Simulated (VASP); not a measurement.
Data:

```
K
1.0
    7.46705     0.00000     0.00000
   -3.73352     6.46665     0.00000
    0.00000     0.00000    24.14523
K
6
Cartesian
  0.00000   4.31110   8.26211
  0.00000   0.00000   9.78630
  3.73353   2.15555  11.31052
  0.00000   4.31110  12.83471
  0.00000   0.00000  14.35893
  3.73353   2.15555  15.88312
```

These are PBE GGA, VASP's PBE PAW potentials (set 64) (plane waves; VASP) values and carry that method's errors. Run with PREC = Normal, EDIFF = 1E-5, 400 eV cut-off, 5×5×1 Γ-centred mesh, first-order Methfessel-Paxton smearing of 0.10 eV, potentials K_sv.

Problem. The ions are relaxed. Predict the relaxed structure.

Solution. 
```
K
1.0
    7.46705     0.00000     0.00000
   -3.73352     6.46665     0.00000
    0.00000     0.00000    24.14523
K
6
Direct
  0.33333   0.66667   0.35224
  0.00000   0.00000   0.40822
  0.66667   0.33333   0.46002
  0.33333   0.66667   0.53998
  0.00000   0.00000   0.59178
  0.66667   0.33333   0.64776
```

Problem. How much energy does the relaxation gain?

Solution. The energy (σ→0) changes by -5.7 meV/atom, in 7 ionic steps.

```json
[
 {"step": "1", "E(σ→0) (eV)": "-5.3878", "max force (eV/Å)": "0.054", "pressure (GPa)": "-0.06", "volume (Å³)": "1165.90"},
 {"step": "2", "E(σ→0) (eV)": "-5.3883", "max force (eV/Å)": "0.053", "pressure (GPa)": "-0.06", "volume (Å³)": "1165.90"},
 {"step": "3", "E(σ→0) (eV)": "-5.3898", "max force (eV/Å)": "0.053", "pressure (GPa)": "-0.05", "volume (Å³)": "1165.90"},
 {"step": "4", "E(σ→0) (eV)": "-5.3927", "max force (eV/Å)": "0.050", "pressure (GPa)": "-0.05", "volume (Å³)": "1165.90"},
 {"step": "5", "E(σ→0) (eV)": "-5.3983", "max force (eV/Å)": "0.046", "pressure (GPa)": "-0.05", "volume (Å³)": "1165.90"},
 {"step": "6", "E(σ→0) (eV)": "-5.4084", "max force (eV/Å)": "0.046", "pressure (GPa)": "-0.04", "volume (Å³)": "1165.90"},
 {"step": "7", "E(σ→0) (eV)": "-5.4218", "max force (eV/Å)": "0.029", "pressure (GPa)": "-0.01", "volume (Å³)": "1165.90"}
]
```

The cell is a thin slab with vacuum, built from K (bcc): (111) face.
